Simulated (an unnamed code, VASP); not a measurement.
**Cross-check of SnO2 between VASP and the unnamed code**

One calculation is typed for both programs; each brings its own data sets. How far apart do they land? The cell is taken from a series of runs on this material, whose earlier steps may have relaxed, scaled, displaced or heated it; both programs get it as it stands.

Method: plane waves, with VASP 6.6.1 beside it; PBE, in the unnamed code.

**1. Set-up**

The cell holds 3 atoms: 1 Sn and 2 O. Its edges and angles: a = 3.256 Å, b = 3.256 Å, c = 28.700 Å, α = 90.0°, β = 90.0°, γ = 120.0°. Vacuum lies along c.

**2. The unnamed code: zone-centre phonons, PBE**

The unnamed code runs on its PAW soft_1 files.

Second derivatives magnify differences that forces hide, and they need a tight electronic threshold.

input.yaml reads:

```yaml
crystal:
  lattice:
    - [3.2564973223, 0.0, 0.0]
    - [-1.6282486611, 2.8202094085, 0.0]
    - [0.0, 0.0, 28.7]
  atoms:
    - { symbol: Sn, position: [0.3333333333, 0.6666666667, 0.3484320557] }
    - { symbol: O, position: [0.6666666667, 0.3333333333, 0.3910107621] }
    - { symbol: O, position: [0.6666666667, 0.3333333333, 0.3058533493] }
  periodic: [true, true, false]
kpoints:
  mp_grid: { grid: [12, 12, 1] }
hamiltonian:
  xc: pbe
  pseudopotentials: { kind: paw, paw: { folder: soft_1 } }
scf:
  occupations: { method: gaussian, width: 0.02 }
output:
  eigenvalues: true
phonons:
  method: dfpt
```

Command:

```console
$ dft run input.yaml --threads 4 --pin off --max-ram 16384MiB --backend cpu --events-out ev --progress --plain --runs-dir out
```

Numbers of over 12 decimals in the logs are rounded to 6 here.

The program printed:

```text
Warning: crystal.symmetry: narrowed to the stabiliser of the run's FFT grids — unitary ops 12 → 6. A phonons.method: dfpt run fills in the rows of the dynamical matrix that it does not solve by its symmetry operations, which is exact only for operations that map its FFT grids onto themselves: filled in by any other, the frequencies could depend on the order in which like atoms are typed, or, by more than the grids' own error, on where the crystal sits among the grids' points. Excluded: 6 operations. The run can therefore solve more perturbations, solve them on more k-points, or both, and cost more. [rest of the remark cut]
Engine: dft, aarch64-unknown-linux-gnu
Pseudopotentials: kind: paw
Pseudopotential: Sn, paw, valence charge 14, recommended cutoff 420 eV (normal), soft_1/Sn.paw
Pseudopotential: O, paw, valence charge 6, recommended cutoff 420 eV (normal), soft_1/O.paw
Functional definition: PBE
  parameter kappa = 0.804
  parameter beta = 0.066725
  exchange = pbe_x(kappa = kappa, mu = beta*pi^2/3)
  correlation = pbe_c(beta = beta)
Crystal: 3 atoms, lattice volume = 263.581 Å³
Basis set: ecut = 420 eV, 5243 PW (Γ), exchange–correlation on 48×48×384 points (8 copies of the dense FFT grid, shifted against one another)
Bands: 17, of which v1, the nominal top of the filled ones, is band 13 counted from 1 (12 counted from 0)
Symmetry: 12 space group operations
k-points: 43 of 144 (irreducible under 2 space group operations, time reversal used)
Non-local potential: Sn, projectors of the file, l = 0: 2, l = 1: 2, l = 2: 2, l = 3: 1
Non-local potential: O, projectors of the file, l = 0: 2, l = 1: 2, l = 2: 1
PAW form: soft (Blöchl's): semilocal exchange-correlation on the pseudo side does not see the compensation charge
PAW one-centre angular grid: Sn, 590 points (default); XC on 64 Gauss nodes
PAW one-centre angular grid: O, 110 points (default); XC on 64 Gauss nodes
Initial density: superposition of atomic densities (neutral atoms: chi_scale 0, normalization atom)
Initial wavefunctions: pseudopotential atomic-orbital guess
Functional: x = pbe(κ = 0.804, μ = 0.219515), c = pbe(β = 0.066725)
SCF iter   1: F=—  HF=-7159.975242 eV  |F-HF|=—  |Δ(HF+E_count)|=         —  Δρ=5.95e-2  dr2=1.19e1  ethr=3.10e-3  ⟨swp⟩=10.1  Hψ=5592  notcnv=0
preconditioner: auto → none  [insulator: Δε(μ)=1.832 eV  Ē_g=17.877 eV  σ=0.020 eV  W_gap=1.00  n_scr=16 (ndim 8)  ℏωp=11.7 eV  f_vac=0.800  D(μ)=0.00/eV (n_scr^D=0)  ε∞_Penn≈1.4]
SCF iter   2: F=—  HF=-7158.683750 eV  |F-HF|=—  |Δ(HF+E_count)|=    1.29e0  Δρ=5.68e-2  dr2=7.15e0  ethr=3.10e-3  ⟨swp⟩=5.6  Hψ=2955  notcnv=0
preconditioner: auto → LDOS  [metal: Δε(μ)=0.018 eV  Ē_g=18.130 eV  σ=0.020 eV  W_gap=0.44  n_scr=16 (ndim 8)  ℏωp=11.7 eV  f_vac=0.807  D(μ)=5.97/eV (n_scr^D=18)  β→1.0]
SCF iter   3: F=—  HF=-7156.926687 eV  |F-HF|=—  |Δ(HF+E_count)|=    1.76e0  Δρ=5.97e-3  dr2=6.21e-2  ethr=3.10e-3  ⟨swp⟩=5.3  Hψ=2729  notcnv=0
SCF iter   4: F=—  HF=-7156.920500 eV  |F-HF|=—  |Δ(HF+E_count)|=   6.19e-3  Δρ=1.17e-3  dr2=2.85e-3  ethr=2.39e-4  ⟨swp⟩=3.9  Hψ=2024  notcnv=0
SCF iter   5: F=—  HF=-7156.919752 eV  |F-HF|=—  |Δ(HF+E_count)|=   7.48e-4  Δρ=1.97e-4  dr2=6.93e-5  ethr=1.10e-5  ⟨swp⟩=3.8  Hψ=1809  notcnv=0
SCF iter   6: F=—  HF=-7156.919830 eV  |F-HF|=—  |Δ(HF+E_count)|=   7.79e-5  Δρ=8.18e-5  dr2=1.60e-5  ethr=2.66e-7  ⟨swp⟩=3.5  Hψ=1822  notcnv=0
SCF iter   7: F=—  HF=-7156.919835 eV  |F-HF|=—  |Δ(HF+E_count)|=   5.24e-6  Δρ=1.43e-5  dr2=3.78e-7  ethr=6.17e-8  ⟨swp⟩=3.1  Hψ=1608  notcnv=0
SCF iter   8: F=—  HF=-7156.919839 eV  |F-HF|=—  |Δ(HF+E_count)|=   3.36e-6  Δρ=4.43e-6  dr2=3.11e-8  ethr=1.45e-9  ⟨swp⟩=3.4  Hψ=1815  notcnv=0
SCF iter   9: F=—  HF=-7156.919839 eV  |F-HF|=—  |Δ(HF+E_count)|=   1.18e-7  Δρ=6.85e-7  dr2=1.12e-9  ethr=1.20e-10  ⟨swp⟩=3.7  Hψ=1633  notcnv=0
SCF iter  10: F=-7156.919839 eV  HF=-7156.919839 eV  |F-HF|=5.46e-10  |Δ(HF+E_count)|=   1.34e-8  Δρ=7.03e-8  dr2=9.80e-12  ethr=1.00e-12  ⟨swp⟩=12.3  Hψ=7343  notcnv=0
SCF 1 converged in 10 iterations: F = -7156.919839 eV  dr2 = 9.80e-12
  greatest PAW one-centre occupation: 0.994 electrons in one spin orbital (limit 2), on the Sn atom at site 0 (counted from 0), in its partial waves of l = 2
DFPT response loops at Γ: preconditioner auto → none (partly filled bands, converged f_vac=0.811); β = 0.50; Broyden in place of MSR1
SCF converged after 10 iterations
Free energy (F): -7156.919839 eV
Harris-Foulkes:  -7156.919839 eV  (|F-HF|=5.46e-10)
Internal energy: -7156.919811 eV  (E = F + TS)
E sigma→0 (E₀):  -7156.919825 eV
Entropy (-TS):   -0.000028 eV (-0.009 meV/atom)
Fermi energy:    -8.085047 eV
--- Per-component energies (eV) ---
  E_band       = -519.969834
  E_kinetic    = 498.438837
  E_local      = -42049.466911  (includes V_loc(G=0)·N_el)
  E_nonlocal   = 248.689965
  E_hartree    = 20726.490097
  E_xc         = -265.933232
  E_vxc        = -259.021548  (∫ρ·V_xc dr)
  E_paw        = -4695.714635  (= ΣΔE_a)
  E_vpaw       = -411.591826  (= ΣTr[D̂ρ^β])
  E_aug_tail   = 0.001745  (compensation charges beyond the density's cutoff)
  E_ewald      = 18380.574323
  E_smearing   = -0.000028  (= −TS)
  E_closure    = -0.000000  (closes the sum)
  Σ components = -7156.919839   (vs F -7156.919839, Δ=0.00e0)
--- Band table (eV; the first three rows and the last of 43) ---
  k-point 0: bands = [... 9 lower, -9.8001, -9.1355, -9.1355, -8.6148, -8.0580, -3.3745, -0.3734, -0.1288]
  k-point 1: bands = [... 9 lower, -9.8821, -9.3626, -9.1467, -8.5846, -7.6781, -3.0729, -0.2689, -0.0020]
  k-point 2: bands = [... 9 lower, -10.1001, -9.8998, -9.1770, -8.5040, -6.9785, -2.3258, -0.9132, 0.1049]
  k-point 42: bands = [... 9 lower, -11.2031, -11.1240, -9.7455, -8.1704, -4.9148, -3.3133, 0.3585, 0.3815]
--- Phonons (Γ-DFPT): 6 representative perturbations + reference, on 43 of 144 k-points (Σ response iterations 27) ---
  ASR residual: 8.925e-5 → 0.000e0 eV/Å²; symmetrization residual: 1.499e-5 eV/Å²
  The last average, over the group as it would stand without the narrowing to the FFT grids, took up to 4.083e-6 eV/Å² of the zone centre's force constants
  ASR residual per site (eV/Å²): 8.92e-5 8.26e-5 3.69e-5
  Γ frequencies (cm⁻¹): -211.16 -211.16 0.00 0.00 0.00 258.05 258.05 441.48 594.65
  non-analytic LO–TO correction: not included (Born effective charges unavailable; polar crystals: no LO–TO splitting at Γ)
```

Elapsed: 38 s, on 4 threads of Arm Neoverse V1, shared host; peak memory 1 GiB.

[end of part 1 of 2]

[Lines on the potential files, build, host, timing and source positions are cut from VASP's logs without a mark.]

[Logs are printed without paths, hosts, clocks, repeated set-up lines and the standing remarks that a program may print on its own settings, such as how far it seeks lower states.]

[Hosts, paths, dates, database ids (printed as entryN), source tags and the programs' standing remarks are cut or masked in the printed files.]

[VASP runs that did not converge can be left out without a line of their own.]
